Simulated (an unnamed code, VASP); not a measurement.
# Al27N26 (V_N) in two plane-wave programs, part 2 of 2

One calculation is typed for both programs; each brings its own data sets. How far apart do they land? Of the first pair: The structure shown is the start of the unnamed-code relaxation below; VASP solves that cell, so the two are compared at the walk's first step.

VASP 6.6.1 and the unnamed code.

So far. Step 3 (VASP: single point, r2SCAN, start cell, pair 1): The run ends at a pressure of 0.68 GPa, with forces up to 2.1 eV/Å.

### 6. VASP: single point, r2SCAN, relaxed atoms in a fixed cell, pair 2

Level of this step: r2SCAN, spin-polarised from a ferromagnetic start; plane waves and PAW (Al, N) (VASP).

The same cell, functional and mesh now go to VASP, with its own data sets.

Contents of INCAR:

```
SYSTEM = Al27N26
PREC = Accurate
ENCUT = 580
EDIFF = 1E-06
NELM = 200
ISMEAR = 0
SIGMA = 0.01
LREAL = Auto
ALGO = Normal
METAGGA = R2SCAN
LASPH = .TRUE.
NBANDS = 144
ISPIN = 2
MAGMOM = 0 0 0 0 0 0 0 0 0 -0 0 0 0 0.03 0.02 0 0.02 -0 0 -0 0 -0 0.01 0 0 0 0 0 0 0 0 -0 0.02 0 0.02 0 -0 0.03 -0 0.03 0.03 -0 0.03 -0 0 0.02 0 0.02 -0 0 0 0 0
LORBIT = 11
LWAVE = .FALSE.
LCHARG = .FALSE.
ISIF = 2
ISYM = 0
NUPDOWN = 1
GGA_COMPAT = .FALSE.
LMIXTAU = .TRUE.
NCORE = 2
```

Contents of POSCAR:

```
Al27N26
1.0
    0.0000000000      6.5541898500      6.5541898500
    6.5541898500      0.0000000000      6.5541898500
    6.5541898500      6.5541898500      0.0000000000
Al N
27 26
Direct
    0.9995905150      0.0004494727      0.9996862331
    0.0000740579      0.0008268023      0.3328254605
    0.0001203480      0.9999382020      0.6667548781
    0.0000705683      0.3335352973      0.0001612018
    0.9999016222      0.3333168087      0.3326747411
    0.0014887126      0.3326465845      0.6653618007
    0.0001462338      0.6673818807      0.9992956937
    0.0015227858      0.6660942271      0.3318773258
    0.0006433114      0.6668636460      0.6661779541
    0.3325958008      0.0010575807      0.0004485328
    0.3327435848      0.0006631326      0.3328106629
    0.3328918958      0.0009023444      0.6665547826
    0.3328068691      0.3335120044      0.9999034833
    0.3441749330      0.3270939407      0.3263782985
    0.3306217550      0.3445365025      0.6655007406
    0.3328755124      0.6672763392      0.0001517173
    0.3306388104      0.6660679086      0.3439182944
    0.3341890134      0.6669812840      0.6662267688
    0.6669168313      0.0007225566      0.0000277313
    0.6661126310      0.0007575655      0.3334980174
    0.6666191564      0.0009061569      0.6674824152
    0.6660929289      0.3341872363      0.0000884263
    0.6626349167      0.3305061971      0.3297937953
    0.6674302601      0.3333651840      0.6662105164
    0.6665954561      0.6681966226      0.0002293744
    0.6674174025      0.6669572201      0.3326591518
    0.6673652104      0.6670207961      0.6663352929
    0.0831740285      0.0840252225      0.0833563012
    0.0832004379      0.0839745329      0.4165227890
    0.0835622318      0.0834183981      0.7501321103
    0.0832002296      0.4172470512      0.0832446107
    0.0897387009      0.4152696430      0.4145839403
    0.0815795884      0.4165812791      0.7505560339
    0.0835777319      0.7508432490      0.0827418814
    0.0815901238      0.7512374374      0.4159254483
    0.0841792283      0.7503929047      0.7496621415
    0.4165846005      0.0840215406      0.0833085153
    0.4165176574      0.0791029092      0.4183707131
    0.4160066053      0.0895531109      0.7466917154
    0.4164674312      0.4190559249      0.0784325656
    0.4190518679      0.4171498577      0.7527619235
    0.4160466331      0.7473819739      0.0888099999
    0.4191015375      0.7534721686      0.4163869494
    0.4173469178      0.7513780561      0.7506732708
    0.7501437065      0.0842729461      0.0835843405
    0.7508947770      0.0811833125      0.4194788869
    0.7505804317      0.0839023015      0.7505569038
    0.7508994323      0.4201743108      0.0804893540
    0.7472038633      0.4161205153      0.4153739818
    0.7518233162      0.4171099636      0.7485552539
    0.7506285279      0.7513078701      0.0831292287
    0.7518693431      0.7492363388      0.4164117493
    0.7496899446      0.7514067028      0.7506892533
```

Contents of KPOINTS:

```
Points of the shifted mesh
1
Reciprocal
 0.2500000000  0.2500000000  0.2500000000 1
```

The projector-augmented-wave data sets are Al and N (PBE family, release 64).

On the command line:

```console
> mpirun -np 8 vasp_std
```

What it wrote:

```text
[banner, memory and clock lines left out]
running    8 mpi-ranks, on    1 nodes
[...]
[... a notice as in an earlier step ...]

 LDA part: xc-table for (None), standard interpolation
 POSCAR, INCAR and KPOINTS ok, starting setup
[...]
entering main loop
       N       E                     dE             d eps       ncg     rms          rms(c)
DAV:   1     0.834071003218E+03    0.83407E+03   -0.10717E+05   576   0.149E+03
DAV:   2    -0.505440954056E+03   -0.13395E+04   -0.12728E+04   720   0.292E+02
DAV:   3    -0.614088283441E+03   -0.10865E+03   -0.10764E+03   688   0.912E+01
DAV:   4    -0.615788632219E+03   -0.17003E+01   -0.16950E+01   688   0.120E+01
[...]
DAV:  21    -0.500372927127E+03   -0.15881E-05   -0.17351E-06   400   0.531E-03    0.384E-03
DAV:  22    -0.500372928421E+03   -0.12945E-05   -0.78743E-07   400   0.391E-03    0.143E-03
DAV:  23    -0.500372927977E+03    0.44434E-06   -0.33151E-07   336   0.251E-03
   1 F= -.50037293E+03 E0= -.50037293E+03  d E =-.564405E-36  mag=     1.0000
```

OUTCAR, selected parts (step 6):

```text
  FREE ENERGIE OF THE ION-ELECTRON SYSTEM (eV)
  ---------------------------------------------------
  free  energy   TOTEN  =      -500.3729279770 eV

  energy  without entropy=     -500.3729279770  energy(sigma->0) =     -500.37292798

 magnetization (x)
# of ion       s       p       d       tot
------------------------------------------
    1        0.001   0.000   0.000   0.001
    2        0.000   0.002   0.000   0.002
    3        0.000   0.000   0.000   0.000
    4        0.000   0.002   0.000   0.002
    5        0.000   0.000   0.000   0.000
    6       -0.000   0.000   0.000   0.000
    7        0.000   0.000   0.000   0.000
    8       -0.000   0.000   0.000   0.000
    9       -0.000  -0.000   0.000  -0.001
   10       -0.001  -0.000   0.000  -0.001
   11        0.002   0.004   0.000   0.007
   12       -0.000   0.000   0.000   0.000
   13        0.002   0.004   0.000   0.007
[...]
--------------------------------------------------
tot          0.090   0.280   0.000   0.370
```

The run ends at a pressure of -0.08 GPa, with forces up to 0.024 eV/Å.

### 7. Comparison

What differs besides the data sets and the points named for the pairs above, as far as they apply: site moments are counted in spheres of each program's own size. Total energies have different zeros and are not compared.

Compared:

```tsv
quantity	unnamed code	VASP	difference
total moment, fixed by the input (μB)	1.00	1.00	0.00
moment on Al14 (μB)	0.03	0.06	-0.03
```

The largest component of a force difference here is 8 meV/Å.

### 8. Summary of results

* r.m.s. force difference (single point, r2SCAN, start cell, pair 1): 0.89 % of the r.m.s. force
* difference in moment on Al14 (single point, r2SCAN, relaxed atoms in a fixed cell, pair 2): -0.030 μB

**Reading.** The r.m.s. force difference is 0.89 % of the r.m.s. force (single point, r2SCAN, start cell, pair 1), within the 3 % picked in this series as the mark of a large difference. How closely two codes agree says nothing of how well the functional describes the real material.

[Lines on the potential files, build, host, timing and source positions are cut from VASP's logs without a mark.]

[Logs are printed without paths, hosts, clocks, repeated set-up lines and the standing remarks that a program may print on its own settings, such as how far it seeks lower states.]

[Hosts, paths, dates, database ids (printed as entryN), source tags and the programs' standing remarks are cut or masked in the printed files.]

[VASP runs that did not converge can be left out without a line of their own.]
